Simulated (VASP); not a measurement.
A convergence study with VASP on BaF₂ (fluorite): a few settings are varied, all else stays as given below, so the limit is that of these other settings. The cell's lengths are 1 % over those of the tabulated start and one atom is moved, so it is off equilibrium.

```
CELL_PARAMETERS angstrom
      0.00000     3.13100     3.13100
      3.13100     0.00000     3.13100
      3.13100     3.13100     0.00000
ATOMIC_POSITIONS crystal
  Ba 0.00000 0.00000 0.00000
  F  0.25000 0.25000 0.25000
  F  0.74032 0.75968 0.75968
```

Computed with PBE GGA, VASP's PBE PAW potentials (set 64) (plane waves; VASP 6.6.1). The last row used: 900 eV cut-off, 5×5×5 Γ-centred mesh, Gaussian smearing of 0.050 eV, potentials Ba_sv F_h.

Unless said otherwise, spin-orbit coupling is left out, though it shifts the bands of the heavy elements here. Gaps are read on the run's mesh, which can miss a band edge. Energies of different potentials or hybrids have different zeros.

```csv
setting,E (eV/atom),pressure (GPa),largest force (eV/Å),gap on the mesh (eV),plane waves
"ENCUT = 300, POTCAR Ba_sv F",…,…,…,…,739
"ENCUT = 520, POTCAR Ba_sv F",-5.7074,0.59,0.172,6.622,1664
"ENCUT = 900, POTCAR Ba_sv F",-5.7110,0.75,0.172,6.630,3780
"ENCUT = 300, POTCAR Ba_sv F_s",-5.7075,-1.13,0.174,6.625,739
"ENCUT = 400, POTCAR Ba_sv F_s",-5.7044,0.64,0.173,6.616,1139
"ENCUT = 520, POTCAR Ba_sv F_s",-5.7074,0.61,0.172,6.622,1664
"ENCUT = 700, POTCAR Ba_sv F_s",-5.7081,0.80,0.172,6.624,2637
"ENCUT = 900, POTCAR Ba_sv F_s",-5.7083,0.81,0.172,6.625,3780
"ENCUT = 300, POTCAR Ba_sv F_h",…,…,…,…,739
"ENCUT = 400, POTCAR Ba_sv F_h",-4.3626,-164.84,0.114,6.040,1139
"ENCUT = 520, POTCAR Ba_sv F_h",-5.4222,-68.44,0.147,6.455,1664
"ENCUT = 700, POTCAR Ba_sv F_h",-5.6940,-11.10,0.173,6.619,2637
"ENCUT = 900, POTCAR Ba_sv F_h",-5.7123,0.22,0.173,6.630,3780
```

### Question
Complete the blanks.

### Answer

- ENCUT = 300, POTCAR Ba_sv F, E (eV/atom): -5.8217
- ENCUT = 300, POTCAR Ba_sv F, pressure (GPa): -40.95
- ENCUT = 300, POTCAR Ba_sv F, largest force (eV/Å): 0.196
- ENCUT = 300, POTCAR Ba_sv F, gap on the mesh (eV): 6.768
- ENCUT = 300, POTCAR Ba_sv F_h, E (eV/atom): -2.9511
- ENCUT = 300, POTCAR Ba_sv F_h, pressure (GPa): -264.53
- ENCUT = 300, POTCAR Ba_sv F_h, largest force (eV/Å): 0.382
- ENCUT = 300, POTCAR Ba_sv F_h, gap on the mesh (eV): 5.587

Left out are rungs that failed or repeat a setting and relaxations that didn't move; long series are thinned to 24 rows.

The compound is BaF2 in the fluorite structure. The cell was not relaxed at this level, it is distorted from the ideal structure.
